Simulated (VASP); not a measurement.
Computed with PBEsol GGA, VASP's PBE PAW potentials (set 64) (plane waves; VASP 6.6.1).

A VASP calculation is set up with these files.

**INCAR**
```
SYSTEM = InP
PREC = Accurate
ENCUT = 400
EDIFF = 1E-6
NELM = 100
ALGO = Normal
LREAL = .FALSE.
LASPH = .TRUE.
ISMEAR = 0
SIGMA = 0.05
GGA = PS
LMAXMIX = 4
LWAVE = .TRUE.
LCHARG = .FALSE.
LORBIT = 11
ISIF = 2
```

**POSCAR**
```
InP
1
    4.0853635514     0.0000000000     0.0000000000
    0.0000000000     4.0853635514     0.0000000000
    0.0000000000     0.0000000000     5.9799016201
In P
2 2
Direct
  0.0000000000   0.0000000000   0.0000000000
  0.5000000000   0.5000000000   0.5000000000
  0.5000000000   0.0000000000   0.2500000000
  0.0000000000   0.5000000000   0.7500000000
```

**KPOINTS**
```
K-points
0
gamma
 5 5 4
```

**KPOINTS_OPT**
```
k-points along high-symmetry lines
15
Line-mode
Reciprocal
  0.000000   0.000000   0.000000 ! GAMMA
  0.500000   0.500000   0.000000 ! S

  0.000000   0.000000   0.000000 ! GAMMA
  0.000000   0.000000   0.500000 ! Z

  0.000000   0.000000   0.000000 ! GAMMA
  0.500000   0.000000   0.000000 ! X

  0.000000   0.000000   0.000000 ! GAMMA
  0.000000   0.500000   0.000000 ! Y

  0.000000   0.000000   0.000000 ! GAMMA
  0.500000   0.000000   0.500000 ! U

  0.000000   0.000000   0.000000 ! GAMMA
  0.000000   0.500000   0.500000 ! T

  0.500000   0.500000   0.000000 ! S
  0.500000   0.500000   0.500000 ! R

  0.000000   0.000000   0.500000 ! Z
  0.500000   0.500000   0.500000 ! R
```

POTCAR, in this order: In_d P (PBE.64 set). Program: vasp_std.

The resulting files:

**OSZICAR**
```
       N       E                     dE             d eps       ncg     rms          rms(c)
DAV:   1     0.272716704537E+03    0.27272E+03   -0.14496E+04   800   0.156E+03
DAV:   2     0.739283280171E+01   -0.26532E+03   -0.26004E+03   822   0.385E+02
DAV:   3    -0.180997937069E+02   -0.25493E+02   -0.25078E+02   980   0.140E+02
DAV:   4    -0.190407928246E+02   -0.94100E+00   -0.93941E+00   952   0.293E+01
DAV:   5    -0.190954666135E+02   -0.54674E-01   -0.54665E-01  1246   0.586E+00    0.792E+00
DAV:   6    -0.183338935205E+02    0.76157E+00   -0.16738E+00  1086   0.198E+01    0.450E+00
DAV:   7    -0.182737528250E+02    0.60141E-01   -0.62012E-01  1230   0.561E+00    0.153E+00
DAV:   8    -0.182664653271E+02    0.72875E-02   -0.78822E-02  1200   0.356E+00    0.568E-01
DAV:   9    -0.182658124104E+02    0.65292E-03   -0.11688E-02  1104   0.181E+00    0.219E-01
DAV:  10    -0.182658323686E+02   -0.19958E-04   -0.91591E-04  1160   0.365E-01    0.129E-01
DAV:  11    -0.182658717340E+02   -0.39365E-04   -0.39729E-04  1196   0.195E-01    0.106E-01
DAV:  12    -0.182658719951E+02   -0.26110E-06   -0.32081E-05   894   0.402E-02    0.347E-02
DAV:  13    -0.182658729200E+02   -0.92491E-06   -0.49165E-06   794   0.118E-02
   1 F= -.18265873E+02 E0= -.18265873E+02  d E =-.685095E-13
       N       E                     dE             ncg
       N       E                     dE             ncg
       N       E                     dE             ncg
       N       E                     dE             ncg
       N       E                     dE             ncg
       N       E                     dE             ncg
       N       E                     dE             ncg
```

OUTCAR:
```
------------------------ aborting loop because EDIFF is reached ----------------------------------------
  FORCE on cell =-STRESS in cart. coord.  units (eV):
  Direction    XX          YY          ZZ          XY          YZ          ZX
  --------------------------------------------------------------------------------------
  Total        1.1070223      1.1070223      0.0033911      0.0000000      0.0000000     -0.0000000
  in kB       17.7709855     17.7709855      0.0544369      0.0000000      0.0000000     -0.0000000
  external PRESSURE =      11.8654693 kB  Pullay stress =       0.0000000 kB
  volume of cell :       99.81
      direct lattice vectors                 reciprocal lattice vectors
     4.085363551  0.000000000  0.000000000     0.244776257  0.000000000  0.000000000
     0.000000000  4.085363551  0.000000000     0.000000000  0.244776257  0.000000000
     0.000000000  0.000000000  5.979901620     0.000000000  0.000000000  0.167226831
  FREE ENERGIE OF THE ION-ELECTRON SYSTEM (eV)
  ---------------------------------------------------
  free  energy   TOTEN  =       -18.2658729200 eV

  energy  without entropy=      -18.2658729200  energy(sigma->0) =      -18.26587292

 total charge

# of ion       s       p       d       tot
------------------------------------------
    1        0.829   0.784   9.902  11.515
    2        0.829   0.784   9.902  11.515
    3        1.026   1.486   0.000   2.511
    4        1.026   1.486   0.000   2.511
--------------------------------------------------
tot          3.709   4.540  19.804  28.053
```
(Selected blocks of OUTCAR.)

The compound is InP in the zinc blende structure. This cell is a film held at an in-plane strain of -2 % and -2 %.
